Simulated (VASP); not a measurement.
Output of a VASP run:

OSZICAR:
```
       N       E                     dE             d eps       ncg     rms          rms(c)
DAV:   1     0.265310598757E+02    0.26531E+02   -0.36584E+03   480   0.813E+02
DAV:   2    -0.732547513253E+01   -0.33857E+02   -0.32334E+02   632   0.104E+02
DAV:   3    -0.834990211607E+01   -0.10244E+01   -0.10244E+01   536   0.260E+01
DAV:   4    -0.835375495633E+01   -0.38528E-02   -0.38528E-02   736   0.182E+00
DAV:   5    -0.835376334483E+01   -0.83885E-05   -0.83885E-05   576   0.525E-02    0.304E+00
DAV:   6    -0.811928872973E+01    0.23447E+00   -0.45979E-01   472   0.322E+00    0.195E+00
DAV:   7    -0.807481055689E+01    0.44478E-01   -0.20415E-01   592   0.224E+00    0.904E-01
DAV:   8    -0.807293785367E+01    0.18727E-02   -0.62354E-03   560   0.560E-01    0.192E-01
DAV:   9    -0.807291445237E+01    0.23401E-04   -0.89762E-05   584   0.746E-02    0.115E-01
DAV:  10    -0.807291408976E+01    0.36261E-06   -0.77813E-05   576   0.463E-02    0.218E-02
DAV:  11    -0.807291250871E+01    0.15810E-05   -0.71114E-06   520   0.145E-02    0.533E-03
DAV:  12    -0.807291257067E+01   -0.61956E-07   -0.24332E-07   640   0.351E-03
   1 F= -.80729126E+01 E0= -.80729126E+01  d E =-.147443E-15
```

OUTCAR:
```
------------------------ aborting loop because EDIFF is reached ----------------------------------------
  FORCE on cell =-STRESS in cart. coord.  units (eV):
  Direction    XX          YY          ZZ          XY          YZ          ZX
  --------------------------------------------------------------------------------------
  Total        1.0912300      1.0912300      1.0912300     -0.0000000     -0.0000000      0.0000000
  in kB       46.0021354     46.0021354     46.0021354     -0.0000000     -0.0000000      0.0000000
  external PRESSURE =      46.0021354 kB  Pullay stress =       0.0000000 kB
  volume of cell :       38.01
      direct lattice vectors                 reciprocal lattice vectors
     0.000000000  2.668535385  2.668535385    -0.187368698  0.187368698  0.187368698
     2.668535385  0.000000000  2.668535385     0.187368698 -0.187368698  0.187368698
     2.668535385  2.668535385  0.000000000     0.187368698  0.187368698 -0.187368698
 POSITION                                       TOTAL-FORCE (eV/Angst)
 -----------------------------------------------------------------------------------
      0.00000      0.00000      0.00000        -0.000000     -0.000000      0.000000
      2.66854      2.66854      2.66854         0.000000      0.000000      0.000000
 -----------------------------------------------------------------------------------
    total drift:                                0.000000      0.000000      0.000000
  FREE ENERGIE OF THE ION-ELECTRON SYSTEM (eV)
  ---------------------------------------------------
  free  energy   TOTEN  =        -8.0729125707 eV

  energy  without entropy=       -8.0729125707  energy(sigma->0) =       -8.07291257
```
(Selected blocks of OUTCAR.)

### POSCAR
```
MgSe
1
    0.0000000000     2.6685353852     2.6685353852
    2.6685353852     0.0000000000     2.6685353852
    2.6685353852     2.6685353852     0.0000000000
Mg Se
1 1
Direct
  0.0000000000   0.0000000000   0.0000000000
  0.5000000000   0.5000000000   0.5000000000
```

Task: Reconstruct the remaining input files.

Result: Several could match; the one computed here: the input of the run itself, PBEsol GGA, plane waves, VASP's PBE PAW potentials (set 64).

File KPOINTS:
```
Regular mesh
0
G
 8 8 8
```

### INCAR
```
ISIF = 2
ALGO = Normal
LMAXMIX = 4   ! l cut-off of mixed one-centre charges
LWAVE = .FALSE.
GGA = PS   ! PBEsol
NELM = 100
LASPH = .TRUE.   ! aspherical one-centre terms
EDIFF = 1E-7   ! SCF stop (eV)
ISMEAR = 0   ! Gaussian
ENCUT = 520   ! plane-wave cut-off (eV)
PREC = Accurate
LCHARG = .FALSE.
LREAL = .FALSE.
SIGMA = 0.05   ! width (eV)
SYSTEM = MgSe
```

POTCAR, in this order: Mg Se (PBE.64 set). Program: vasp_std.

The compound is MgSe in the rock salt structure. This cell is one point of a volume scan, at 0.94 of the reference volume.
